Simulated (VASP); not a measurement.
A cell of TlBr (CsCl type) near equilibrium:

```xyz
2
Lattice="4.0457 0.0000 0.0000 0.0000 4.0457 0.0000 0.0000 0.0000 4.0457" Properties=species:S:1:pos:R:3 pbc="T T T"
Tl     0.0000     0.0000     0.0000
Br     2.0229     2.0229     2.0229
```

Method: PBE GGA, VASP's PBE PAW potentials (set 64) (plane waves; VASP).

Unless said otherwise, spin-orbit coupling is left out, though it shifts the bands of the heavy elements here.

```json
[
 {"run": "as it is", "ΔE (meV/atom)": "0.0", "σxx": "0.08", "σyy": "0.08", "σzz": "0.08", "largest shear component, with its sign (GPa)": "0.00", "gap (eV)": "1.99"},
 {"run": "after one change", "ΔE (meV/atom)": "9.6", "σxx": "1.52", "σyy": "1.52", "σzz": "1.52", "largest shear component, with its sign (GPa)": "0.00", "gap (eV)": "1.83"}
]
```
Stress is in GPa, positive when the cell is compressed; gaps are those on the k-mesh, and 0.00 means metallic.

Task: Name the change that produced these shifts.
(A) uniaxial strain of +2.0 % along y
(B) isotropic strain of -2.0 %
(C) uniaxial strain of -4.0 % along z
(D) uniaxial strain of -2.0 % along x

Result: B, isotropic strain of -2.0 %

The compound is TlBr in the CsCl type structure.
